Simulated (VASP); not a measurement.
## AlGaAsN with TPSS: from relaxation to properties

What structure does AlGaAsN take at this level, and what are its properties? The steps: rough relaxation of the start cell, full relaxation (TPSS), density, ELF and potential (TPSS), band structure (TPSS), density of states (TPSS), band structure (r2SCAN) and band structure (HSE06). The cell is invented: it takes the structure of a Materials Project entry for AlGaN2 (space group 156 there), with some of its atoms replaced by other elements, volume scaled by an estimate. It may not be a known or stable phase.

Main program and level: VASP 6.6.1; TPSS; plane waves and PAW (As, Ga_d, Al, N), in the first sound run; inputs show where later runs differ.

This is a report of a sequence of runs, with most program output left out.

### 1. Starting point

Before any relaxation, the start is as follows. Symmetry: P3m1, No. 156, trigonal system. The conventional cell has a = 3.377 Å, b = 3.377 Å, c = 5.472 Å, α = 90.00°, β = 90.00°, γ = 120.00°. As has 1 Al at 2.03 Å and 3 Ga at 2.08 Å nearest. Nearest to Ga lie 3 As at 2.08 Å and 1 N at 2.11 Å. Nearest to Al lie 1 As at 2.03 Å and 3 N at 2.04 Å. Nearest to N lie 3 Al at 2.04 Å and 1 Ga at 2.11 Å. It derives from AlGaN2. it takes the structure of a Materials Project entry for AlGaN2 (space group 156 there), with some of its atoms replaced by other elements, volume scaled by an estimate. Farther neighbours and most contacts between anions are not listed.

Coordinates:

```xyz
4
Lattice="3.3768 0.0000 0.0000 -1.6884 2.9244 0.0000 0.0000 0.0000 5.4721" Properties=species:S:1:pos:R:3 pbc="T T T"
As    0.0000    0.0000    3.4374
Ga    1.6884    0.9748    2.7206
Al    0.0000    0.0000    5.4681
N     1.6884    0.9748    0.6118
```

### 2. Rough relaxation of the start cell

The start is only an estimate, so a cheap relaxation brings it near a minimum before any careful run. TPSS is an older meta-GGA.

Contents of INCAR:

```
SYSTEM = AlGaAsN
PREC = Normal
ENCUT = 520
EDIFF = 1E-05
NELM = 60
ISMEAR = -1
SIGMA = 0.05
LREAL = .FALSE.
ALGO = Normal
METAGGA = TPSS
LASPH = .TRUE.
NBANDS = 19
LORBIT = 11
LWAVE = .FALSE.
LCHARG = .FALSE.
KPAR = 2
IBRION = 2
NSW = 40
ISIF = 3
EDIFFG = -0.04
```

Contents of POSCAR:

```
AlGaAsN
1.0
    3.3768400000      0.0000000000      0.0000000000
   -1.6884200000      2.9244290000      0.0000000000
    0.0000000000      0.0000000000      5.4721290000
As Ga Al N
1 1 1 1
Direct
    0.0000000000      0.0000000000      0.6281583900
    0.6666666700      0.3333333300      0.4971742100
    0.0000000000      0.0000000000      0.9992637700
    0.6666666700      0.3333333300      0.1118036400
```

Contents of KPOINTS:

```
Automatic mesh
0
Gamma
6 6 3
0 0 0
```

PAW data sets: As, Ga_d, Al and N (PBE family, release 64).

Started as:

```sh
$ mpirun -np 2 vasp_std
```

Elapsed: 1.7 min, on 2 MPI ranks of AMD EPYC 9R45, shared host; peak memory 0.28 GiB.

The k-mesh is coarse for a metal. This relaxation is a rough one on cheap settings, only to bring the start near its minimum. The PAW data sets were made with PBE, which is usual practice but a small mismatch for other functionals. After so large a change of volume the plane waves of the start cell no longer fit, so the final stress carries a basis-set error. The run keeps the 6 symmetry operations of its start, so it cannot find a distortion of lower symmetry.

Relaxation path:

| step | energy less that of the first step (eV) | largest force (eV/Å) | pressure (GPa) | volume (Å³) |
| --- | --- | --- | --- | --- |
| 1 | 0.0000 | 8.4001 | 44.81 | 54.04 |
| 2 | -1.2384 | 1.0056 | -17.79 | 89.28 |
| 3 | -2.8512 | 1.5640 | -5.45 | 69.74 |
| 4 | -2.8646 | 1.7311 | -4.12 | 68.81 |
| 5 | -2.8673 | 1.8827 | -2.69 | 68.02 |
| 6 | -2.8673 | 1.8258 | -3.39 | 68.33 |
| 7 | -3.0331 | 0.3326 | -1.20 | 66.22 |
| 8 | -3.0388 | 0.3057 | -0.54 | 65.80 |
| 9 | -3.0747 | 0.2044 | 0.49 | 64.93 |
| 10 | -3.0798 | 0.2359 | 1.07 | 64.46 |
| 11 | -3.0806 | 0.1387 | -0.80 | 65.20 |
| 12 | -3.0830 | 0.0870 | 0.08 | 64.86 |
| 13 | -3.0835 | 0.0322 | 0.05 | 64.89 |

| conventional cell, symmetrised | before | after | change |
| --- | --- | --- | --- |
| a (Å) | 3.377 | 3.525 | +4.4 % |
| b (Å) | 3.377 | 3.525 | +4.4 % |
| c (Å) | 5.472 | 6.031 | +10.2 % |
| volume (Å³/atom) | 13.51 | 16.22 | +20.1 % |

The atoms that moved most (Å, as changes of fractional coordinates times the final cell):

| atom | dx | dy | dz | length |
| --- | --- | --- | --- | --- |
| Ga2 | 0.000 | 0.000 | -0.331 | 0.331 |
| Al3 | 0.000 | 0.000 | 0.293 | 0.293 |
| As1 | 0.000 | 0.000 | 0.028 | 0.028 |
| N4 | 0.000 | 0.000 | 0.010 | 0.010 |

Final coordinates:

```
As Ga Al N
1.0
     3.52491    0.00000    0.00000
    -1.76246    3.05266    0.00000
     0.00000    0.00000    6.03078
As Ga Al N
1 1 1 1
Direct
  0.00000 0.00000 0.63282
  0.66667 0.33333 0.44236
  0.00000 0.00000 0.04777
  0.66667 0.33333 0.11346
```

Numbers from this step:

```
electrons                       : 26
bands                           : 19
irreducible k-points            : 17
symmetry operations             : 6
free energy (TOTEN)             : -43.02 eV
energy at zero smearing         : -43.02 eV
Fermi energy                    : 6.452 eV
pressure                        : 0.05278 GPa
metallic                        : yes
SCF cycles over all ionic steps : 97
```

It ends with a largest force of 0.032 eV/Å and a pressure of 0.05 GPa.

### 3. Full relaxation (TPSS)

Properties are meant for the cell that this level of theory prefers, so cell and atoms are relaxed first (ISIF = 3) until forces and stress are small; EDIFFG sets the threshold.

Contents of INCAR:

```
SYSTEM = AlGaAsN
PREC = Accurate
ENCUT = 520
EDIFF = 1E-06
NELM = 100
ISMEAR = -1
SIGMA = 0.05
LREAL = .FALSE.
ALGO = Normal
METAGGA = TPSS
LASPH = .TRUE.
NBANDS = 19
LORBIT = 11
LWAVE = .FALSE.
LCHARG = .FALSE.
KPAR = 2
IBRION = 2
NSW = 60
ISIF = 3
EDIFFG = -0.01
```

Contents of POSCAR:

```
AlGaAsN
1.0
    3.5249111165      0.0000000000      0.0000000000
   -1.7624555583      3.0526623222      0.0000000000
    0.0000000000      0.0000000000      6.0307835047
As Ga Al N
1 1 1 1
Direct
    0.0000000000      0.0000000000      0.6328150012
    0.6666666700      0.3333333300      0.4423601481
    0.0000000000      0.0000000000      0.0477690356
    0.6666666700      0.3333333300      0.1134558252
```

Contents of KPOINTS:

```
Automatic mesh
0
Gamma
7 7 4
0 0 0
```

Started as:

```sh
$ mpirun -np 2 vasp_std
```

The job ended after 1.8 min (2 MPI ranks; peak memory 0.4 GiB).

The steps of the relaxation:

| step | energy less that of the first step (eV) | largest force (eV/Å) | pressure (GPa) | volume (Å³) |
| --- | --- | --- | --- | --- |
| 1 | 0.0000 | 0.1678 | 0.24 | 64.89 |
| 2 | -0.0015 | 0.0503 | -0.05 | 65.12 |
| 3 | -0.0016 | 0.0577 | -0.11 | 65.17 |
| 4 | -0.0018 | 0.0039 | 0.09 | 65.10 |
| 5 | -0.0018 | 0.0062 | 0.02 | 65.11 |

| conventional cell, symmetrised | before | after | change |
| --- | --- | --- | --- |
| a (Å) | 3.525 | 3.533 | +0.2 % |
| b (Å) | 3.525 | 3.533 | +0.2 % |
| c (Å) | 6.031 | 6.025 | -0.1 % |
| volume (Å³/atom) | 16.22 | 16.28 | +0.3 % |

The atoms that moved most (Å, as changes of fractional coordinates times the final cell):

| atom | dx | dy | dz | length |
| --- | --- | --- | --- | --- |
| Ga2 | 0.000 | 0.000 | 0.010 | 0.010 |
| Al3 | 0.000 | 0.000 | -0.009 | 0.009 |

Final coordinates:

```xyz
4
Lattice="3.5327 0.0000 0.0000 -1.7664 3.0594 0.0000 0.0000 0.0000 6.0246" Properties=species:S:1:pos:R:3 pbc="T T T"
As    0.0000    0.0000    3.8084
Ga    1.7664    1.0198    2.6752
Al    0.0000    0.0000    0.2788
N     1.7664    1.0198    0.6864
```

Numbers from this step:

* irreducible k-points: 28
* free energy (TOTEN): -43.04 eV
* energy at zero smearing: -43.04 eV
* Fermi energy: 6.403 eV
* pressure: 0.01897 GPa
* SCF cycles over all ionic steps: 34

It ends with a largest force of 0.006 eV/Å and a pressure of 0.02 GPa.

### 4. Density, ELF and potential (TPSS)

A single point on the relaxed cell gives a clean self-consistent state, with density, ELF and potential written out.

Changes to INCAR since step 3:

```diff
@@ -14,7 +14,5 @@
 LWAVE = .FALSE.
-LCHARG = .FALSE.
-KPAR = 2
-IBRION = 2
-NSW = 60
-ISIF = 3
-EDIFFG = -0.01
+LCHARG = .TRUE.
+ISIF = 2
+LELF = .TRUE.
+LVHAR = .TRUE.
```

Contents of POSCAR:

```
AlGaAsN
1.0
    3.5327190379      0.0000000000      0.0000000000
   -1.7663595190      3.0594241788      0.0000000000
    0.0000000000      0.0000000000      6.0245879883
As Ga Al N
1 1 1 1
Direct
    0.0000000000      0.0000000000      0.6321345327
    0.6666666700      0.3333333300      0.4440523102
    0.0000000000      0.0000000000      0.0462720779
    0.6666666700      0.3333333300      0.1139410893
```

KPOINTS is that of step 3.

Started as:

```sh
$ mpirun -np 2 vasp_std
```

It took 39 s on 2 MPI ranks; peak memory 0.31 GiB.

Numbers from this step:

```
SCF cycles : 14
bands      : 20
pressure   : 0.02528 GPa
```

Valence electrons inside each PAW sphere by angular momentum. Sphere charges, by row:

| atom | s (e) | p (e) | d (e) | tot (e) |
| --- | --- | --- | --- | --- |
| As1 | 1.205 | 1.717 | 0.042 | 2.964 |
| Ga2 | 0.85 | 0.925 | 10.08 | 11.85 |
| Al3 | 0.363 | 0.31 | 0 | 0.673 |
| N4 | 1.248 | 2.43 | 0 | 3.677 |

ELF in the ac plane at fractional y = 0.000, with atoms of As and Al within 0.2 Å of it. It is the smooth field of the valence electrons, not physical close to the nuclei.

Values, 23 rows by 14 columns, each cell a mean:
```
0.43 0.32 0.25 0.26 0.27 0.27 0.27 0.28 0.27 0.27 0.27 0.25 0.25 0.34
0.81 0.72 0.55 0.36 0.21 0.15 0.12 0.12 0.13 0.15 0.24 0.40 0.58 0.75
0.91 0.87 0.77 0.54 0.27 0.12 0.06 0.05 0.07 0.14 0.33 0.60 0.79 0.89
0.93 0.91 0.86 0.71 0.43 0.19 0.07 0.04 0.08 0.22 0.51 0.76 0.87 0.92
0.92 0.91 0.87 0.78 0.57 0.28 0.10 0.05 0.12 0.34 0.63 0.81 0.88 0.91
0.86 0.86 0.85 0.80 0.65 0.39 0.15 0.08 0.18 0.45 0.70 0.82 0.85 0.86
0.68 0.73 0.79 0.80 0.71 0.49 0.22 0.13 0.27 0.54 0.75 0.80 0.78 0.71
0.45 0.57 0.73 0.80 0.75 0.56 0.29 0.19 0.34 0.61 0.78 0.79 0.70 0.53
0.36 0.51 0.72 0.81 0.78 0.61 0.37 0.27 0.41 0.66 0.80 0.80 0.69 0.47
0.49 0.61 0.76 0.83 0.78 0.61 0.39 0.31 0.43 0.65 0.80 0.82 0.73 0.58
0.63 0.69 0.77 0.80 0.72 0.53 0.35 0.30 0.38 0.57 0.76 0.81 0.76 0.67
0.65 0.68 0.72 0.72 0.60 0.41 0.30 0.28 0.32 0.44 0.64 0.73 0.72 0.67
0.54 0.56 0.58 0.57 0.45 0.32 0.27 0.26 0.28 0.34 0.48 0.58 0.58 0.56
0.37 0.38 0.40 0.39 0.33 0.26 0.24 0.24 0.24 0.27 0.35 0.40 0.40 0.38
0.21 0.21 0.22 0.23 0.23 0.21 0.20 0.20 0.20 0.21 0.23 0.22 0.22 0.21
0.14 0.14 0.14 0.15 0.17 0.18 0.19 0.20 0.19 0.18 0.16 0.15 0.14 0.14
0.16 0.15 0.15 0.16 0.18 0.20 0.23 0.24 0.23 0.20 0.17 0.16 0.15 0.16
0.20 0.21 0.23 0.26 0.29 0.33 0.35 0.36 0.35 0.32 0.29 0.25 0.23 0.21
0.15 0.19 0.29 0.40 0.46 0.48 0.49 0.49 0.49 0.48 0.44 0.38 0.27 0.18
0.06 0.12 0.30 0.50 0.59 0.60 0.59 0.59 0.60 0.60 0.58 0.46 0.26 0.10
0.01 0.06 0.26 0.54 0.65 0.66 0.65 0.64 0.65 0.66 0.64 0.48 0.21 0.04
0.00 0.03 0.18 0.47 0.61 0.63 0.62 0.61 0.62 0.63 0.59 0.40 0.14 0.02
0.02 0.03 0.11 0.32 0.47 0.50 0.51 0.51 0.51 0.50 0.44 0.27 0.09 0.02
```
Columns run along a (3.5 Å), rows up along c (6.0 Å). Atoms in or near the plane, at fractional coordinates: As at (0.00, 0.63), Al at (0.00, 0.05).

Valence density in the ac plane at fractional y = 0.000, with atoms of As and Al within 0.2 Å of it. It is the smooth field of the valence electrons, not physical close to the nuclei.

Values in e/Å³, 23 rows by 14 columns, each cell a mean:
```
 0.14  0.14  0.14  0.14  0.13  0.12  0.11  0.11  0.11  0.12  0.14  0.15  0.14  0.14
 0.24  0.22  0.19  0.15  0.11  0.09  0.07  0.07  0.07  0.09  0.12  0.16  0.20  0.23
 0.33  0.30  0.24  0.16  0.10  0.07  0.05  0.05  0.06  0.08  0.12  0.18  0.25  0.31
 0.47  0.42  0.32  0.21  0.12  0.08  0.05  0.04  0.05  0.08  0.14  0.23  0.34  0.43
 0.62  0.56  0.44  0.28  0.16  0.09  0.06  0.05  0.06  0.10  0.19  0.32  0.46  0.58
 0.65  0.64  0.56  0.39  0.22  0.13  0.08  0.07  0.09  0.14  0.26  0.43  0.58  0.64
 0.29  0.44  0.57  0.50  0.31  0.18  0.11  0.09  0.12  0.20  0.36  0.54  0.56  0.40
-0.16  0.13  0.49  0.56  0.39  0.23  0.15  0.13  0.16  0.25  0.44  0.58  0.43  0.05
-0.25  0.07  0.48  0.60  0.44  0.28  0.19  0.17  0.21  0.31  0.49  0.61  0.41 -0.02
 0.19  0.37  0.59  0.61  0.45  0.31  0.24  0.22  0.25  0.33  0.49  0.62  0.55  0.32
 0.52  0.57  0.60  0.53  0.41  0.32  0.27  0.26  0.28  0.33  0.44  0.56  0.60  0.55
 0.49  0.48  0.45  0.39  0.33  0.30  0.29  0.28  0.29  0.31  0.35  0.41  0.46  0.48
 0.30  0.29  0.28  0.26  0.25  0.26  0.27  0.27  0.26  0.26  0.25  0.27  0.28  0.29
 0.18  0.18  0.18  0.18  0.19  0.20  0.22  0.23  0.22  0.20  0.18  0.18  0.18  0.18
 0.11  0.11  0.11  0.12  0.13  0.15  0.17  0.17  0.16  0.14  0.13  0.12  0.11  0.11
 0.09  0.09  0.09  0.10  0.11  0.12  0.13  0.14  0.13  0.12  0.10  0.09  0.09  0.09
 0.09  0.09  0.09  0.10  0.11  0.12  0.13  0.14  0.13  0.12  0.10  0.09  0.09  0.09
 0.10  0.10  0.11  0.12  0.14  0.15  0.17  0.18  0.17  0.15  0.13  0.12  0.11  0.10
 0.10  0.11  0.14  0.16  0.18  0.21  0.23  0.24  0.23  0.21  0.18  0.15  0.13  0.11
 0.08  0.10  0.15  0.19  0.23  0.26  0.29  0.30  0.29  0.26  0.22  0.18  0.14  0.09
 0.03  0.06  0.13  0.20  0.25  0.28  0.31  0.32  0.30  0.28  0.24  0.19  0.12  0.05
 0.00  0.04  0.11  0.19  0.23  0.25  0.26  0.26  0.26  0.24  0.22  0.17  0.10  0.03
 0.03  0.05  0.11  0.16  0.18  0.19  0.19  0.19  0.19  0.19  0.18  0.15  0.10  0.05
```
Columns run along a (3.5 Å), rows up along c (6.0 Å). Atoms in or near the plane, at fractional coordinates: As at (0.00, 0.63), Al at (0.00, 0.05).

Electrostatic potential energy in the ac plane at fractional y = 0.000, with atoms of As and Al within 0.2 Å of it. With pseudopotentials it is smooth inside the atoms' cores, unlike the true potential.

Ten even steps from '_' (-64 eV) to '@' (2 eV), each cell a mean:
```
..::++%%@@@@@@@@@@@@%%##++::
****##%%@@@@@@@@@@@@@@%%##**
%%%%%%@@@@@@@@@@@@@@@@@@%%%%
%%%%@@@@@@@@@@@@@@@@@@@@@@%%
##%%%%@@@@@@@@@@@@@@@@@@%%##
--==**%%@@@@@@@@@@@@@@%%**==
------**@@@@@@@@@@@@%%**----
##==::++%%@@@@@@@@@@%%==--++
##++::++%%@@@@@@@@@@%%==--++
==----**%%@@@@@@@@@@%%++----
----++%%@@@@@@@@@@@@%%##++--
**##%%@@@@@@@@%%@@@@@@%%%%##
@@@@@@@@@@@@%%%%%%@@@@@@@@@@
@@@@@@@@@@@@@@%%@@@@@@@@@@@@
@@@@@@@@@@@@@@@@@@@@@@@@@@@@
@@@@@@@@@@@@@@@@@@@@@@@@@@@@
@@@@@@@@@@@@@@@@@@@@@@@@@@@@
%%%%%%@@@@@@@@@@@@@@@@@@%%%%
**##%%%%@@@@@@@@@@@@@@%%##**
..--**%%@@@@@@@@@@@@%%##++::
____::##%%@@@@@@@@@@%%**::__
____..**%%@@@@@@@@@@%%++..__
____::**%%@@@@@@@@@@%%**..__
```
Columns run along a (3.5 Å; values clipped at the 3rd and 97th percentile), rows up along c (6.0 Å). Atoms in or near the plane, at fractional coordinates: As at (0.00, 0.63), Al at (0.00, 0.05).

In this run the pressure is 0.03 GPa, small enough to go on.

### 5. Band structure (TPSS)

The mesh alone shows little of the dispersion and can miss band extrema, so KPOINTS_OPT adds a path through the symmetry points after the self-consistent cycle.

Changes to INCAR since step 4:

```diff
@@ -11,8 +11,6 @@
 LASPH = .TRUE.
-NBANDS = 19
+NBANDS = 27
 LORBIT = 11
 LWAVE = .FALSE.
-LCHARG = .TRUE.
-ISIF = 2
-LELF = .TRUE.
-LVHAR = .TRUE.
+LCHARG = .FALSE.
+KPAR = 2
```

POSCAR is that of step 4.

KPOINTS is that of step 4.

Contents of KPOINTS_OPT:

```
Line mode
16
Line-mode
Reciprocal
  0.00000000   0.00000000   0.00000000 GAMMA
  0.50000000   0.00000000   0.00000000 M

  0.50000000   0.00000000   0.00000000 M
  0.33333333   0.33333333   0.00000000 K

  0.33333333   0.33333333   0.00000000 K
  0.00000000   0.00000000   0.00000000 GAMMA

  0.00000000   0.00000000   0.00000000 GAMMA
  0.00000000   0.00000000   0.50000000 A

  0.00000000   0.00000000   0.50000000 A
  0.50000000   0.00000000   0.50000000 L

  0.50000000   0.00000000   0.50000000 L
  0.33333333   0.33333333   0.50000000 H

  0.33333333   0.33333333   0.50000000 H
  0.00000000   0.00000000   0.50000000 A

  0.50000000   0.00000000   0.50000000 L
  0.50000000   0.00000000   0.00000000 M

  0.33333333   0.33333333   0.00000000 K
  0.33333333   0.33333333   0.50000000 H
```

Started as:

```sh
$ mpirun -np 2 vasp_std
```

The job ended after 2.7 min (2 MPI ranks; peak memory 0.42 GiB; 5.3 min of CPU time).

Spin-orbit coupling is off here; it would split degenerate levels.

Numbers from this step:

* bands: 27
* pressure: 0.01971 GPa

Electronic bands along the path, in eV, zero at the Fermi level; # counts the bands kept:

| point | #3 | #4 | #5 | #6 | #7 | #8 | #9 | #10 |
| --- | --- | --- | --- | --- | --- | --- | --- | --- |
| Γ | -4.00 | -2.31 | -1.21 | 0.34 | 0.34 | 3.41 | 5.00 | 5.00 |
| 0.53 of the way | -4.45 | -4.02 | -2.72 | -0.88 | 0.74 | 2.60 | 3.81 | 4.88 |
| M | -5.62 | -4.78 | -3.96 | -1.54 | 0.98 | 2.15 | 2.78 | 4.81 |
| 0.47 of the way | -5.66 | -5.22 | -3.99 | -2.92 | 1.60 | 2.26 | 3.83 | 4.33 |
| K | -6.56 | -4.88 | -4.18 | -4.14 | 1.14 | 3.28 | 3.84 | 4.74 |
| 0.47 of the way | -5.10 | -4.19 | -2.94 | -2.05 | 1.37 | 3.07 | 3.97 | 4.02 |
| Γ | -4.00 | -2.31 | -1.21 | 0.34 | 0.34 | 3.41 | 5.00 | 5.00 |
| 0.47 of the way | -3.99 | -3.72 | -0.12 | 0.29 | 0.29 | 3.57 | 4.43 | 5.08 |
| A | -3.97 | -3.97 | 0.24 | 0.24 | 0.73 | 3.23 | 4.20 | 5.30 |
| 0.47 of the way | -4.32 | -4.31 | -3.10 | -0.91 | 1.88 | 2.53 | 3.15 | 4.23 |
| L | -4.68 | -4.16 | -3.32 | -1.84 | 0.39 | 1.72 | 2.42 | 3.86 |
| 0.47 of the way | -5.41 | -4.20 | -3.40 | -2.82 | 0.89 | 2.06 | 3.30 | 4.74 |
| H | -6.26 | -4.85 | -3.77 | -2.67 | 1.64 | 2.27 | 2.46 | 5.01 |
| 0.53 of the way | -4.64 | -4.20 | -3.21 | -1.96 | 2.16 | 2.77 | 3.24 | 4.49 |
| A | -3.97 | -3.97 | 0.24 | 0.24 | 0.73 | 3.23 | 4.20 | 5.30 |
| jump to L | -4.68 | -4.16 | -3.32 | -1.84 | 0.39 | 1.72 | 2.42 | 3.86 |
| 0.53 of the way | -5.09 | -4.73 | -3.47 | -1.68 | 0.50 | 1.98 | 2.96 | 4.43 |
| M | -5.62 | -4.78 | -3.96 | -1.54 | 0.98 | 2.15 | 2.78 | 4.81 |
| jump to K | -6.56 | -4.88 | -4.18 | -4.14 | 1.14 | 3.28 | 3.84 | 4.74 |
| 0.47 of the way | -6.46 | -4.45 | -4.39 | -3.49 | 1.69 | 2.68 | 2.93 | 4.81 |
| H | -6.26 | -4.85 | -3.77 | -2.67 | 1.64 | 2.27 | 2.46 | 5.01 |

Of the projections kept (As, Ga, Al, N), the largest for each band there; the rest of the weight can lie on other orbitals:

| point | #3 | #4 | #5 | #6 | #7 | #8 | #9 | #10 |
| --- | --- | --- | --- | --- | --- | --- | --- | --- |
| Γ | N 0.89 | N 0.52 | N 0.43 | As 0.72 | As 0.72 | Ga 0.49 | Ga 0.68 | Ga 0.68 |
| M | N 0.38 | N 0.78 | As 0.41 | As 0.59 | Al 0.48 | N 0.38 | Ga 0.44 | N 0.64 |
| K | N 0.52 | N 0.60 | As 0.61 | As 0.44 | Ga 0.61 | N 0.61 | Ga 0.43 | N 0.75 |
| Γ | N 0.89 | N 0.52 | N 0.43 | As 0.72 | As 0.72 | Ga 0.49 | Ga 0.68 | Ga 0.68 |
| A | N 0.90 | N 0.90 | As 0.72 | As 0.72 | Al 0.48 | N 0.54 | As 0.53 | Ga 0.68 |
| L | N 0.82 | N 0.59 | As 0.52 | As 0.63 | Ga 0.36 | Ga 0.38 | Ga 0.51 | Al 0.37 |

There is no gap at this level.

(Continued in part 2 of 2.)

[Lines on the potential files, build, host, timing and source positions are cut from VASP's logs without a mark.]

[Logs are printed without paths, hosts, clocks, repeated set-up lines and the standing remarks that a program may print on its own settings, such as how far it seeks lower states.]

[Hosts, paths, dates, database ids (printed as entryN), source tags and the programs' standing remarks are cut or masked in the printed files.]

[A measured line is paired with the nearest computed mode of its activity, which favours agreement.]

[In band tables of VASP the shares of atoms and orbitals are scaled to a sum of 1 inside the atoms' spheres.]
